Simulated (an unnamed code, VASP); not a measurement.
# GaP in two plane-wave programs

Wanted: the spread between two codes on one cell, functional and k mesh. The cell is generated by rule, not measured, and may not be a known phase. The structure shown is the end of the unnamed-code relaxation below.

Method: plane waves, with VASP 6.6.1 beside it; PBE, in the unnamed code.

## 1. Set-up

The structure is tetragonal, space group I-4m2 (No. 119). Conventional cell: a = 3.868 Å, b = 3.868 Å, c = 5.533 Å, α = 90.00°, β = 90.00°, γ = 90.00°. Ga has 4 P at 2.38 Å nearest. Nearest to P lie 4 Ga at 2.38 Å. Farther neighbours are not listed.

## 2. The unnamed code: relaxation, PBE

The unnamed code runs on its default PAW (the set named soft_2) files.

This run makes the geometry at which the two programs are then compared.

input.yaml reads:

```yaml
crystal:
  lattice:
    - [3.8678740931, 0.0, 0.0]
    - [0.0, 3.8678740931, 0.0]
    - [0.0, 0.0, 5.538]
  atoms:
    - { symbol: Ga, position: [0.0, 0.0, 0.0] }
    - { symbol: P, position: [0.5, 0.0, 0.25] }
    - { symbol: Ga, position: [0.5, 0.5, 0.5] }
    - { symbol: P, position: [0.0, 0.5, 0.75] }
kpoints:
  mp_grid: { grid: [6, 6, 4] }
scf:
  occupations: { method: fixed }
  max_iter: 120
hamiltonian:
  xc: pbe
output: {}
relax:
  f_tol: 0.01
  max_steps: 40
  cell: { fix: [a, b, angles] }
```

Launch:

```
dft run input.yaml --threads 8 --pin off --max-ram 20480MiB --backend cpu --events-out ev --progress --plain --runs-dir out
```

Numbers of over 12 decimals in the logs are rounded to 6 here.

Log:

```text
Engine: dft, x86_64-unknown-linux-gnu
Pseudopotentials: kind: paw
Pseudopotential: Ga, paw, valence charge 13, recommended cutoff 420 eV (normal), Ga.paw
Pseudopotential: P, paw, valence charge 5, recommended cutoff 420 eV (normal), P.paw
Functional definition: PBE
  parameter kappa = 0.804
  parameter beta = 0.066725
  exchange = pbe_x(kappa = kappa, mu = beta*pi^2/3)
  correlation = pbe_c(beta = beta)
Crystal: 4 atoms, lattice volume = 82.851 Å³
Basis set: ecut = 420 eV, 1635 PW (Γ), exchange–correlation on 54×54×80 points (8 copies of the dense FFT grid, shifted against one another)
Bands: 22, of which v1, the nominal top of the filled ones, is band 18 counted from 1 (17 counted from 0)
Symmetry: 16 space group operations
Space group: I-4m2 (ITA 119), of the structure as read, at distance tolerance 4.4e-5 Å
k-points: 30 of 144 (time reversal used)
Non-local potential: Ga, projectors of the file, l = 0: 2, l = 1: 2, l = 2: 3, l = 3: 1
Non-local potential: P, projectors of the file, l = 0: 2, l = 1: 2, l = 2: 2
PAW form: soft (Blöchl's): semilocal exchange-correlation on the pseudo side does not see the compensation charge
PAW one-centre angular grid: Ga, 590 points (default); XC on 64 Gauss nodes
PAW one-centre angular grid: P, 110 points (default); XC on 64 Gauss nodes
Initial density: superposition of atomic densities (neutral atoms: chi_scale 0, normalization atom), corrected by the library's trained network
Initial wavefunctions: pseudopotential atomic-orbital guess
Functional: x = pbe(κ = 0.804, μ = 0.219515), c = pbe(β = 0.066725)
SCF iter   1: F=—  HF=-9079.107669 eV  |F-HF|=—  |Δ(HF+E_count)|=         —  Δρ=1.41e-3  dr2=2.54e-3  ethr=1.77e-3  ⟨swp⟩=5.0  Hψ=2774  notcnv=0  defer=49
preconditioner: auto → Resta (q_TF=auto, 2.374 Å⁻¹)  ε∞=4.1  [insulator: Δε(μ)=1.568 eV  Ē_g=13.843 eV  n_scr=20 (ndim 8)  ℏωp=24.5 eV  f_vac=0.015  ε∞_Penn≈4.1]
SCF iter   2: F=—  HF=-9079.104726 eV  |F-HF|=—  |Δ(HF+E_count)|=   2.94e-3  Δρ=1.01e-3  dr2=8.14e-4  ethr=7.05e-6  ⟨swp⟩=2.8  Hψ=1563  notcnv=0  defer=60
SCF iter   3: F=—  HF=-9079.104630 eV  |F-HF|=—  |Δ(HF+E_count)|=   9.67e-5  Δρ=4.09e-4  dr2=2.39e-4  ethr=2.26e-6  ⟨swp⟩=2.0  Hψ=1266  notcnv=0  defer=60
SCF iter   4: F=—  HF=-9079.104725 eV  |F-HF|=—  |Δ(HF+E_count)|=   9.54e-5  Δρ=1.92e-4  dr2=2.66e-5  ethr=6.65e-7  ⟨swp⟩=2.0  Hψ=949  notcnv=0  defer=59
SCF iter   5: F=—  HF=-9079.104741 eV  |F-HF|=—  |Δ(HF+E_count)|=   1.63e-5  Δρ=4.53e-5  dr2=2.33e-6  ethr=7.39e-8  ⟨swp⟩=2.0  Hψ=1191  notcnv=0  defer=48
SCF iter   6: F=—  HF=-9079.104746 eV  |F-HF|=—  |Δ(HF+E_count)|=   4.69e-6  Δρ=1.60e-5  dr2=1.08e-7  ethr=6.48e-9  ⟨swp⟩=2.0  Hψ=1200  notcnv=0  defer=53
SCF iter   7: F=-9079.104746 eV  HF=-9079.104746 eV  |F-HF|=3.17e-10  |Δ(HF+E_count)|=   1.06e-7  Δρ=1.09e-6  dr2=1.07e-9  ethr=2.78e-10  ⟨swp⟩=4.8  Hψ=2425  notcnv=0
SCF 1 converged in 7 iterations: F = -9079.104746 eV  dr2 = 1.07e-9
  greatest PAW one-centre occupation: 0.994 electrons in one spin orbital (limit 2), on the Ga atom at site 2 (counted from 0), in its partial waves of l = 2
relax step   1: F+E_penalty+E_count = -9079.10474629 eV  Δ(F+E_penalty+E_count) = +0.000e0 eV  max|allowed force component| = 5.031e-17 eV/Å  Δτ_max = 0.0000 Å  P = +0.578 GPa  Ω = 82.851 Å³  fix = [a, b, alpha, beta, gamma]  reactions: a +0.935, b +0.935 GPa  (7 SCF iters, dr2 threshold 1.00e-7 eV, accepted)
[...]
relax step   2: F+E_penalty+E_count = -9079.10479908 eV  Δ(F+E_penalty+E_count) = -5.279e-5 eV  max|allowed force component| = 1.422e-16 eV/Å  Δτ_max = 0.0000 Å  P = +0.648 GPa  Ω = 82.779 Å³  energy of the carried Pulay correction = +1.779e-5 eV  fix = [a, b, alpha, beta, gamma]  reactions: a +0.983, b +0.983 GPa  (4 SCF iters, dr2 threshold 4.54e-8 eV, accepted)
[...]
relax step   3: F+E_penalty+E_count = -9079.10478422 eV  Δ(F+E_penalty+E_count) = +1.486e-5 eV  max|allowed force component| = 1.804e-16 eV/Å  Δτ_max = 0.0000 Å  P = +0.648 GPa  Ω = 82.779 Å³  fix = [a, b, alpha, beta, gamma]  reactions: a +0.982, b +0.982 GPa  stress off target by 2.10e-2 GPa on what of the cell is left free  SCF on the basis re-selected at this cell (its energy is not comparable with the rows above)  (5 SCF iters)
basis re-selected at this cell: Δ(F+E_penalty+E_count) = +1.486e-5 eV, ΔP = -0.000 GPa vs the last step (what re-selecting the basis moved, of the pressure what is left beyond the Pulay correction that the steps carried, after the strain that the cell walked since its last selection, with what the two solves' SCF thresholds leave and, on support functions, any second-order correction that the steps lacked; it is no m [...]
SCF converged after 5 iterations
Free energy (F): -9079.104784 eV
Harris-Foulkes:  -9079.104784 eV  (|F-HF|=5.46e-12)
Internal energy: -9079.104784 eV  (E = F + TS)
E sigma→0 (E₀):  -9079.104784 eV
Fermi energy:    6.831585 eV
--- Per-component energies (eV) ---
  E_band       = -124.544288
  E_kinetic    = 371.273153
  E_local      = -4430.574434  (includes V_loc(G=0)·N_el)
  E_nonlocal   = 917.675806
  E_hartree    = 2046.396757
  E_xc         = -260.864745
  E_vxc        = -237.141823  (∫ρ·V_xc dr)
  E_paw        = -5117.039192  (= ΣΔE_a)
  E_vpaw       = -838.570382  (= ΣTr[D̂ρ^β])
  E_aug_tail   = -0.000193  (compensation charges beyond the density's cutoff)
  E_ewald      = -2605.971935
  E_smearing   = -0.000000  (= −TS)
  E_closure    = -0.000000  (closes the sum)
  Σ components = -9079.104784   (vs F -9079.104784, Δ=0.00e0)
--- Forces (eV/Å), atoms counted from 1 ---
  atom   1  Ga    -0.00000000     0.00000000    -0.00000000
  atom   2  P      0.00000000     0.00000000     0.00000000
  atom   3  Ga    -0.00000000     0.00000000    -0.00000000
  atom   4  P      0.00000000    -0.00000000     0.00000000
  max |Σ_I F_I| component: 1.39e-16 eV/Å
--- Stress (GPa, compression-positive) ---
        0.982305       0.000000      -0.000000
        0.000000       0.982305       0.000000
       -0.000000      -0.000000      -0.021006
  P = ⅓ Tr σ = 0.6479 GPa (6.479 kbar)
--- Relaxed structure (2 steps of the walk, 2 accepted, 1 SCFs on fresh bases) ---
  F+E_penalty+E_count = -9079.10478422 eV   max|allowed force component| = 1.804e-16 eV/Å   (the final SCF, on the basis selected at the relaxed cell)
  cell:  # Å, volume = 82.7788 Å³
    - [3.8678740931, 0.0, 0]
    - [0.0, 3.8678740931, 0.0]
    - [0, 0.0, 5.533178]
  atoms:
    - { symbol: Ga, position: [0, 0, 0] }
    - { symbol: P, position: [0.500000, 0, 0.25] }
    - { symbol: Ga, position: [0.500000, 0.500000, 0.5] }
    - { symbol: P, position: [0, 0.500000, 0.750000] }
```

Elapsed: 1.6 s, on 8 threads of AMD EPYC 7B13 (Zen 3), shared host; peak memory 0.47 GiB.

Reading the cycles: dr2 is the Hartree energy of the density residual (eV), the measure of convergence; HF is the Harris–Foulkes estimate of the energy, which meets the free energy F at convergence.

## 3. VASP: single point, PBE

The same cell, functional and mesh now go to VASP, with its own data sets.

Lines of VASP's logs that name or quote its potential files are left out.

INCAR reads:

```
SYSTEM = GaP
PREC = Accurate
ENCUT = 500
EDIFF = 1E-06
NELM = 120
ISMEAR = 0
SIGMA = 0.01
LREAL = .FALSE.
ALGO = Normal
GGA = PE
NBANDS = 24
LORBIT = 11
LWAVE = .FALSE.
LCHARG = .FALSE.
ISIF = 2
LASPH = .TRUE.
GGA_COMPAT = .FALSE.
EFERMI = MIDGAP
```

POSCAR reads:

```
GaP
1.0
    3.8678740931      0.0000000000      0.0000000000
    0.0000000000      3.8678740931      0.0000000000
    0.0000000000      0.0000000000      5.5331779711
Ga P
2 2
Direct
    0.0000000000      0.0000000000      0.0000000000
    0.5000000000      0.5000000000      0.5000000000
    0.5000000000      0.0000000000      0.2500000000
    0.0000000000      0.5000000000      0.7500000000
```

KPOINTS reads:

```
Automatic mesh
0
Gamma
6 6 4
0 0 0
```

The projector-augmented-wave data sets are Ga_d and P (PBE family, release 64).

Launch:

```
mpirun -np 1 vasp_std
```

Log:

```text
[banner, memory and clock lines left out]
running    1 mpi-ranks, on    1 nodes
 distrk:  each k-point on    1 cores,    1 groups
 distr:  one band on    1 cores,    1 groups

 POSCAR found type information on POSCAR GaP
 POSCAR found :  2 types and       4 ions
 LDA part: xc-table for (Slater+PW92), standard interpolation
 POSCAR, INCAR and KPOINTS ok, starting setup
 FFT: planning ... GRIDC
 FFT: planning ... GRID_SOFT
 FFT: planning ... GRID
 WAVECAR not read
 entering main loop
       N       E                     dE             d eps       ncg     rms          rms(c)
DAV:   1     0.229584497666E+03    0.22958E+03   -0.17481E+04  1480   0.213E+03
DAV:   2     0.600885470790E+01   -0.22358E+03   -0.21654E+03  1592   0.447E+02
DAV:   3    -0.180689357377E+02   -0.24078E+02   -0.23957E+02  1736   0.118E+02
DAV:   4    -0.187512176792E+02   -0.68228E+00   -0.68161E+00  1832   0.217E+01
DAV:   5    -0.187678238677E+02   -0.16606E-01   -0.16605E-01  1800   0.298E+00    0.589E+00
DAV:   6    -0.182844944361E+02    0.48333E+00   -0.99293E-01  2144   0.136E+01    0.361E+00
DAV:   7    -0.182396017433E+02    0.44893E-01   -0.39242E-01  1624   0.321E+00    0.155E+00
DAV:   8    -0.182412526549E+02   -0.16509E-02   -0.66051E-02  1792   0.342E+00    0.173E-01
DAV:   9    -0.182405332289E+02    0.71943E-03   -0.98370E-03  1824   0.181E+00    0.593E-02
DAV:  10    -0.182407611277E+02   -0.22790E-03   -0.11177E-03  1712   0.285E-01    0.325E-02
DAV:  11    -0.182409021962E+02   -0.14107E-03   -0.25168E-04  1808   0.903E-02    0.254E-02
DAV:  12    -0.182409030943E+02   -0.89814E-06   -0.99104E-06  2056   0.450E-02
   1 F= -.18240903E+02 E0= -.18240903E+02  d E =0.000000E+00
```

OUTCAR, selected parts (step 3):

```text
ion  position               nearest neighbor table
   1  0.000  0.000  0.000-   3 2.38   4 2.38   4 2.38   3 2.38
   2  0.500  0.500  0.500-   3 2.38   4 2.38   3 2.38   4 2.38
   3  0.500  0.000  0.250-   1 2.38   2 2.38   2 2.38   1 2.38
   4  0.000  0.500  0.750-   1 2.38   2 2.38   1 2.38   2 2.38

  LATTYP: Found a simple tetragonal cell.
 ALAT       =     3.8678740931
 C/A-ratio  =     1.4305475923

 Subroutine GETGRP returns: Found  8 space group operations
 (whereof  8 operations were pure point group operations)

The static configuration has the point symmetry D_2d.

 Found     30 irreducible k-points:

   k-points           NKPTS =     30   k-points in BZ     NKDIM =     30   number of bands    NBANDS=     24

   dimension x,y,z NGX =    28 NGY =   28 NGZ =   40
   dimension x,y,z NGXF=    56 NGYF=   56 NGZF=   80

   ENCUT  =  500.0 eV  36.75 Ry    6.06 a.u.   7.05  7.05 10.09*2*pi/ulx,y,z

   NELECT =      36.0000    total number of electrons

 k-points in reciprocal lattice and weights: Automatic mesh
   0.00000000  0.00000000  0.00000000       0.007
   0.16666667  0.00000000  0.00000000       0.028
   0.33333333  0.00000000  0.00000000       0.028
   0.50000000  0.00000000  0.00000000       0.014
   0.16666667  0.16666667  0.00000000       0.028
   0.33333333  0.16666667  0.00000000       0.056
   0.50000000  0.16666667  0.00000000       0.028
   0.33333333  0.33333333  0.00000000       0.028
   0.50000000  0.33333333  0.00000000       0.028
[...]
0.50000000  0.33333333  0.50000000       0.028
   0.50000000  0.50000000  0.50000000       0.007

 average (electrostatic) potential at core
       1 -65.5845       2 -65.5845       3 -83.6132       4 -83.6132

 E-fermi :   5.2412

 k-point     1 :       0.0000    0.0000    0.0000
  band No.  band energies     occupation
    ...
     14       1.8760      2.00000
     15       1.8760      2.00000
     16       4.3855      2.00000
     17       4.4510      2.00000
     18       4.4510      2.00000
     19       6.0712      0.00000
     20       6.1817      0.00000
     21       6.3427      0.00000
     22       8.3155      0.00000
     23       8.3155      0.00000
    ...

 k-point     2 :       0.1667    0.0000    0.0000
  band No.  band energies     occupation
    ...
     14       1.0392      2.00000
     15       2.0665      2.00000
     16       2.7506      2.00000
     17       3.7465      2.00000
     18       4.3489      2.00000
     19       6.4591      0.00000
     20       7.0209      0.00000
     21       7.8867      0.00000
     22       8.4149      0.00000
     23       8.5380      0.00000
    ...

 k-point     3 :       0.3333    0.0000    0.0000
  band No.  band energies     occupation
    ...
     14       0.4817      2.00000
     15       0.6737      2.00000
     16       2.3725      2.00000
     17       2.5942      2.00000
     18       3.9738      2.00000
     19       7.0130      0.00000
     20       7.5820      0.00000
     21       9.0792      0.00000
     22       9.1892      0.00000
     23      10.2530      0.00000
    ...

  Total        0.4233155      0.4233155     -0.0966691      0.0000000      0.0000000      0.0000000
  in kB        8.1932364      8.1932364     -1.8710216      0.0000000      0.0000000      0.0000000
  external PRESSURE =       4.8384837 kB  Pullay stress =       0.0000000 kB

  energy-cutoff  :      500.00
  volume of cell :       82.78
      direct lattice vectors                 reciprocal lattice vectors
     3.867874093  0.000000000  0.000000000     0.258539957  0.000000000  0.000000000
     0.000000000  3.867874093  0.000000000     0.000000000  0.258539957  0.000000000
     0.000000000  0.000000000  5.533177971     0.000000000  0.000000000  0.180727966

 POSITION                                       TOTAL-FORCE (eV/Angst)
 -----------------------------------------------------------------------------------
      0.00000      0.00000      0.00000         0.000000      0.000000      0.000000
      1.93394      1.93394      2.76659        -0.000000      0.000000     -0.000000
      1.93394      0.00000      1.38329        -0.000000     -0.000000     -0.000000
      0.00000      1.93394      4.14988        -0.000000     -0.000000      0.000000
 -----------------------------------------------------------------------------------
    total drift:                                0.000000      0.000000      0.000000

  FREE ENERGIE OF THE ION-ELECTRON SYSTEM (eV)
  ---------------------------------------------------
  free  energy   TOTEN  =       -18.2409030943 eV

  energy  without entropy=      -18.2409030943  energy(sigma->0) =      -18.24090309

 total charge
# of ion       s       p       d       tot
------------------------------------------
    1        0.859   0.825  10.008  11.692
    2        0.859   0.825  10.008  11.692
    3        1.022   1.512   0.000   2.534
    4        1.022   1.512   0.000   2.534
--------------------------------------------------
tot          3.762   4.673  20.016  28.451

[... 3 further parts left out ...]
```

The run ends at a pressure of 0.48 GPa.

## 4. Comparison

Known differences besides the potentials themselves: fixed occupations in the unnamed code, narrow Gaussian smearing in VASP; the cutoff is 420 eV in the unnamed code and 500 eV in VASP; the unnamed code's pressure holds a Pulay correction, VASP's none. Total energies have different zeros and are not compared.

The two programs side by side:

```
              quantity  unnamed  VASP  difference
        pressure (GPa)    0.65   0.48       +0.16
gap on the k mesh (eV)   1.582  1.581      +0.001
```

A gap on the mesh is an upper bound, since the band edges may lie between its points.

## 5. Outcome

| Property | Result |
| --- | --- |
| difference in gap on the k mesh (single point, PBE) | 0.0011 eV |

**Reading.** The difference in gap on the k mesh is 0.0011 eV (single point, PBE), within the 0.08 eV picked in this series as the mark of a large difference. How closely two codes agree says nothing of how well the functional describes the real material.

[Lines on the potential files, build, host, timing and source positions are cut from VASP's logs without a mark.]

[Logs are printed without paths, hosts, clocks, repeated set-up lines and the standing remarks that a program may print on its own settings, such as how far it seeks lower states.]

[Hosts, paths, dates, database ids (printed as entryN), source tags and the programs' standing remarks are cut or masked in the printed files.]

[VASP runs that did not converge can be left out without a line of their own.]
